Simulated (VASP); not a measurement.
```xyz
2
Lattice="0.0000 2.2316 2.2316 2.2316 0.0000 2.2316 2.2316 2.2316 0.0000" Properties=species:S:1:pos:R:3 pbc="T T T"
Nb     2.2316     0.0000     2.2316
N      2.2316     2.2316     2.2316
```

Method: PBEsol GGA, VASP's PBE PAW potentials (set 64) (plane waves; VASP 6.6.1). Settings: 520 eV cut-off, 14×14×14 Γ-centred mesh, first-order Methfessel-Paxton smearing of 0.10 eV, potentials Nb_sv N.

Q: Give the stress tensor in GPa (positive for a compressed cell).

A: 
```
-17.02    0.00    0.00
  0.00  -17.02    0.00
  0.00    0.00  -17.02
```
The pressure is its mean diagonal, -17.02 GPa.

The compound is NbN in the rock salt structure, the cubic δ form, which competes with hexagonal ones. This cell is one point of a volume scan, at 1.06 of the reference volume. VASP warned that the highest band is occupied, so more bands are needed.
